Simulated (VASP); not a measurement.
Level of theory: PBEsol GGA, VASP's PBE PAW potentials (set 64) (plane waves; VASP).

A VASP calculation is set up with these files.

### INCAR
```
! general
SYSTEM =CdS
PREC   =Accurate
ENCUT  =400   ! plane-wave cut-off (eV)
LREAL  =F   ! projection in real space or not
LASPH  =T   ! aspherical one-centre terms
NBANDS =39

! electronic loop
EDIFF  =1E-7   ! SCF stop (eV)
NELM   =100
ALGO   =Normal
LMAXMIX=4   ! l cut-off of mixed one-centre charges

! smearing
ISMEAR =0   ! Gaussian
SIGMA  =0.01   ! width (eV)

! functional
GGA    =PS

! output
LWAVE  =F
LCHARG =F
NEDOS  =1001   ! DOS grid

! other
LOPTICS=T
CSHIFT =0.1
```

File POSCAR:
```
CdS
1.0
  0.0000000000   2.9122876473   2.9122876473
  2.9122876473   0.0000000000   2.9122876473
  2.9122876473   2.9122876473   0.0000000000
Cd S
1 1
direct
  0.0000000000   0.0000000000   0.0000000000
  0.2500000000   0.2500000000   0.2500000000
```

KPOINTS:
```
Automatic mesh
0
Gamma
 14 14 14
0 0 0
```

POTCAR, in this order: Cd S (PBE.64 set). Program: vasp_std.

Output of the run:

File OUTCAR:
```
 ion  position               nearest neighbor table
   1  0.000  0.000  0.000-   2 2.52   2 2.52   2 2.52   2 2.52
   2  0.250  0.250  0.250-   1 2.52   1 2.52   1 2.52   1 2.52
  LATTYP: Found a face centered cubic cell.
 ALAT       =     5.8245752946
 Subroutine PRICEL returns:
 Original cell was already a primitive cell.
 Subroutine GETGRP returns: Found 24 space group operations
The static configuration has the point symmetry T_d .
The dynamic configuration has the point symmetry T_d .
 Subroutine INISYM returns: Found 24 space group operations
 Subroutine IBZKPT returns following result:
 Found    104 irreducible k-points:

 Following reciprocal coordinates:
            Coordinates               Weight
  0.000000  0.000000  0.000000      1.000000
  0.071429  0.000000  0.000000      8.000000
  0.142857  0.000000  0.000000      8.000000
  0.214286  0.000000  0.000000      8.000000
  0.285714  0.000000  0.000000      8.000000
  0.357143  0.000000  0.000000      8.000000
  0.428571  0.000000  0.000000      8.000000
  0.500000  0.000000  0.000000      4.000000
  0.071429  0.071429  0.000000      6.000000
  0.142857  0.071429  0.000000     24.000000
  0.214286  0.071429  0.000000     24.000000
  0.285714  0.071429  0.000000     24.000000
  0.357143  0.071429  0.000000     24.000000
  0.428571  0.071429  0.000000     24.000000
  0.500000  0.071429  0.000000     24.000000
 -0.428571  0.071429  0.000000     24.000000
 -0.357143  0.071429  0.000000     24.000000
 -0.285714  0.071429  0.000000     24.000000
 -0.214286  0.071429  0.000000     24.000000
 -0.142857  0.071429  0.000000     24.000000
 -0.071429  0.071429  0.000000     12.000000
  0.142857  0.142857  0.000000      6.000000
  0.214286  0.142857  0.000000     24.000000
  0.285714  0.142857  0.000000     24.000000
  0.357143  0.142857  0.000000     24.000000
  0.428571  0.142857  0.000000     24.000000
  0.500000  0.142857  0.000000     24.000000
 -0.428571  0.142857  0.000000     24.000000
 -0.357143  0.142857  0.000000     24.000000
 -0.285714  0.142857  0.000000     24.000000
 -0.214286  0.142857  0.000000     24.000000
 -0.142857  0.142857  0.000000     12.000000
  0.214286  0.214286  0.000000      6.000000
  0.285714  0.214286  0.000000     24.000000
  0.357143  0.214286  0.000000     24.000000
  0.428571  0.214286  0.000000     24.000000
  0.500000  0.214286  0.000000     24.000000
 -0.428571  0.214286  0.000000     24.000000
 -0.357143  0.214286  0.000000     24.000000
 -0.285714  0.214286  0.000000     24.000000
   k-points           NKPTS =    104   k-points in BZ     NKDIM =    104   number of bands    NBANDS=     39
   number of dos      NEDOS =   1001   number of ions     NIONS =      2
   total plane-waves  NPLWV =  21952
   dimension x,y,z NGX =    28 NGY =   28 NGZ =   28
   dimension x,y,z NGXF=    56 NGYF=   56 NGZF=   56
   ions per type =               1   1
   PREC   = accura    normal or accurate (medium, high low for compatibility)
   ISTART =      0    job   : 0-new  1-cont  2-samecut
   ICHARG =      2    charge: 1-file 2-atom 10-const
   ISPIN  =      1    spin polarized calculation?
   LNONCOLLINEAR =      F non collinear calculations
   LSORBIT =      F    spin-orbit coupling
   INIWAV =      1    electr: 0-lowe 1-rand  2-diag
   ENCUT  =  400.0 eV  29.40 Ry    5.42 a.u.   6.72  6.72  6.72*2*pi/ulx,y,z
   NELM   =    100;   NELMIN=  2; NELMDL= -5     # of ELM steps
   EDIFF  = 0.1E-06   stopping-criterion for ELM
   LREAL  =      F    real-space projection
   NLSPLINE    = F    spline interpolate recip. space projectors
   LMAXMIX     =    4 max onsite mixed and CHGCAR
...
```

### OSZICAR
```
       N       E                     dE             d eps       ncg     rms          rms(c)
DAV:   1     0.128251338039E+03    0.12825E+03   -0.63427E+03  8496   0.342E+02
DAV:   2    -0.823449475747E+00   -0.12907E+03   -0.11089E+03  9474   0.127E+02
DAV:   3    -0.728593715342E+01   -0.64625E+01   -0.63977E+01 10012   0.312E+01
DAV:   4    -0.731187999282E+01   -0.25943E-01   -0.25939E-01  9320   0.208E+00
DAV:   5    -0.731196969315E+01   -0.89700E-04   -0.89700E-04  9672   0.109E-01    0.820E+00
DAV:   6    -0.684057475294E+01    0.47139E+00   -0.20024E-01 10175   0.498E+00    0.648E+00
DAV:   7    -0.681473193768E+01    0.25843E-01   -0.51378E-02  9771   0.900E-01    0.315E+00
DAV:   8    -0.681202336840E+01    0.27086E-02   -0.11102E-02  9264   0.575E-01    0.214E-01
DAV:   9    -0.681197612193E+01    0.47246E-04   -0.40178E-04  9828   0.161E-01    0.771E-02
DAV:  10    -0.681202761710E+01   -0.51495E-04   -0.54119E-05  9449   0.324E-02    0.598E-02
DAV:  11    -0.681205959005E+01   -0.31973E-04   -0.19290E-05  9562   0.161E-02    0.128E-02
DAV:  12    -0.681205964641E+01   -0.56354E-07   -0.34198E-07  9740   0.258E-03
   1 F= -.68120596E+01 E0= -.68120596E+01  d E =-.842493E-24
 imaginary and real dielectric function
```

File OUTCAR:
```
------------------------ aborting loop because EDIFF is reached ----------------------------------------
  FORCE on cell =-STRESS in cart. coord.  units (eV):
  Direction    XX          YY          ZZ          XY          YZ          ZX
  --------------------------------------------------------------------------------------
  Total        0.0009684      0.0009684      0.0009684      0.0000000      0.0000000      0.0000000
  in kB        0.0314086      0.0314086      0.0314086      0.0000000      0.0000000      0.0000000
  external PRESSURE =       0.0314086 kB  Pullay stress =       0.0000000 kB
  volume of cell :       49.40
      direct lattice vectors                 reciprocal lattice vectors
     0.000000000  2.912287647  2.912287647    -0.171686338  0.171686338  0.171686338
     2.912287647  0.000000000  2.912287647     0.171686338 -0.171686338  0.171686338
     2.912287647  2.912287647  0.000000000     0.171686338  0.171686338 -0.171686338
  FREE ENERGIE OF THE ION-ELECTRON SYSTEM (eV)
  ---------------------------------------------------
  free  energy   TOTEN  =        -6.8120596464 eV

  energy  without entropy=       -6.8120596464  energy(sigma->0) =       -6.81205965

 plasma frequency squared (from intraband transitions) (eV^2)
  --------------------------------------------------------------------------------------
       0.000      -0.000       0.000
      -0.000       0.000      -0.000
       0.000      -0.000       0.000

 plasma frequency squared (from interband transitions, int dw w eps(2)(w)) (eV^2)
  --------------------------------------------------------------------------------------
     344.935       0.000      -0.000      -0.000      -0.000       0.000
      -0.000       0.000     344.935       0.000      -0.000      -0.000
      -0.000      -0.000      -0.000       0.000     344.935       0.000
```
(Selected blocks of OUTCAR.)

OUTCAR:
```
 val. band max:        1.2495406775   @ k =   0.0000   0.0000   0.0000

 cond. band min:       2.2648300307   @ k =   0.0000   0.0000   0.0000


 Fermi energy:         1.3154475067

 k-point     1 :       0.0000    0.0000    0.0000
  band No.  band energies     occupation
      1     -11.1634      2.00000
      2      -6.4944      2.00000
      3      -6.4944      2.00000
      4      -6.4944      2.00000
      5      -5.9993      2.00000
      6      -5.9993      2.00000
      7       1.2495      2.00000
      8       1.2495      2.00000
      9       1.2495      2.00000
     10       2.2648      0.00000
     11       7.6923      0.00000
     12       7.6923      0.00000
     13       7.6923      0.00000
     14      12.4785      0.00000
     15      12.7030      0.00000
     16      12.7030      0.00000
     17      14.4299      0.00000
     18      14.4299      0.00000
     19      14.4299      0.00000
     20      16.6027      0.00000
     21      24.6044      0.00000
     22      24.6044      0.00000
     23      24.6044      0.00000
     24      25.9586      0.00000
     25      25.9586      0.00000
     26      25.9586      0.00000
     27      28.2058      0.00000
     28      28.2058      0.00000
     29      28.7130      0.00000
     30      28.7130      0.00000
     31      28.7130      0.00000
     32      35.2493      0.00000
     33      37.1307      0.00000
     34      37.1307      0.00000
     35      38.9836      0.00000
     36      38.9836      0.00000
     37      38.9836      0.00000
     38      40.3362      0.00000
     39      40.9539      0.00000

 k-point     2 :       0.0714    0.0000    0.0000
  band No.  band energies     occupation
      1     -11.1417      2.00000
      2      -6.4866      2.00000
      3      -6.4866      2.00000
      4      -6.4780      2.00000
      5      -6.0003      2.00000
      6      -6.0003      2.00000
      7       0.7776      2.00000
      8       1.2063      2.00000
      9       1.2063      2.00000
...
```

The structure comes from a measured CdS entry (F-43m) of the Crystallography Open Database, whose conditions weren't checked. It was relaxed first.
